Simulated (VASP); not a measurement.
Computed with PBE GGA, VASP's PBE PAW potentials (set 64) (plane waves; VASP).

The input files of a VASP run:

File POSCAR:
```
PbI2
1
    2.3256000000    -4.0280580000     0.0000000000
    2.3256000000     4.0280580000     0.0000000000
    0.0000000000     0.0000000000     7.1196000000
Pb I
1 2
Direct
  0.0000000000   0.0000000000   0.0000000000
  0.3333330000   0.6666670000   0.2680000000
  0.6666670000   0.3333330000   0.7320000000
```

File KPOINTS:
```
kpoints
0
G
5 5 3
0 0 0
```

INCAR:
```
SYSTEM = PbI2
PREC = Accurate
ENCUT = 400
EDIFF = 1E-6
NELM = 100
ALGO = Normal
LREAL = .FALSE.
LASPH = .TRUE.
ISMEAR = 0
SIGMA = 0.05
GGA = PE
LMAXMIX = 4
LWAVE = .FALSE.
LCHARG = .FALSE.
ISIF = 2
NBANDS = 36
```

POTCAR, in this order: Pb_d I (PBE.64 set). Program: vasp_std.

The resulting files:

### OSZICAR
```
       N       E                     dE             d eps       ncg     rms          rms(c)
DAV:   1     0.217388804099E+03    0.21739E+03   -0.91547E+03   872   0.556E+02
DAV:   2     0.126117169578E+02   -0.20478E+03   -0.18935E+03   956   0.176E+02
DAV:   3    -0.804215641958E+01   -0.20654E+02   -0.20371E+02  1088   0.650E+01
DAV:   4    -0.879160795634E+01   -0.74945E+00   -0.74875E+00  1072   0.137E+01
DAV:   5    -0.882661153969E+01   -0.35004E-01   -0.35002E-01  1344   0.286E+00    0.323E+00
DAV:   6    -0.859407473664E+01    0.23254E+00   -0.41082E-01  1284   0.265E+00    0.213E+00
DAV:   7    -0.858608954457E+01    0.79852E-02   -0.14825E-01  1128   0.108E+00    0.111E+00
DAV:   8    -0.859036817809E+01   -0.42786E-02   -0.19100E-02  1048   0.775E-01    0.186E-01
DAV:   9    -0.858986561771E+01    0.50256E-03   -0.37027E-03  1184   0.309E-01    0.107E-01
DAV:  10    -0.858998847111E+01   -0.12285E-03   -0.44514E-04   976   0.909E-02    0.298E-02
DAV:  11    -0.859001355640E+01   -0.25085E-04   -0.67116E-05  1032   0.301E-02    0.212E-02
DAV:  12    -0.859001288282E+01    0.67358E-06   -0.46826E-06  1088   0.896E-03
   1 F= -.85900129E+01 E0= -.85900129E+01  d E =-.174422E-14
```

OUTCAR:
```
------------------------ aborting loop because EDIFF is reached ----------------------------------------
  FORCE on cell =-STRESS in cart. coord.  units (eV):
  Direction    XX          YY          ZZ          XY          YZ          ZX
  --------------------------------------------------------------------------------------
  Total       -0.0798732     -0.0798732     -0.0979352      0.0000000      0.0000000     -0.0000000
  in kB       -0.9593902     -0.9593905     -1.1763402      0.0000000      0.0000000     -0.0000000
  external PRESSURE =      -1.0317070 kB  Pullay stress =       0.0000000 kB
  volume of cell :      133.39
      direct lattice vectors                 reciprocal lattice vectors
     2.325600000 -4.028058000  0.000000000     0.214998280 -0.124129295  0.000000000
     2.325600000  4.028058000  0.000000000     0.214998280  0.124129295  0.000000000
     0.000000000  0.000000000  7.119600000     0.000000000  0.000000000  0.140457329
  FREE ENERGIE OF THE ION-ELECTRON SYSTEM (eV)
  ---------------------------------------------------
  free  energy   TOTEN  =        -8.5900128828 eV

  energy  without entropy=       -8.5900128828  energy(sigma->0) =       -8.59001288
```
(Selected blocks of OUTCAR.)

The compound is PbI2 in the 1T layered structure. The cell was not relaxed at this level. The run is one of a series of settings (NBANDS = 36 against the base run), some of them coarse on purpose.
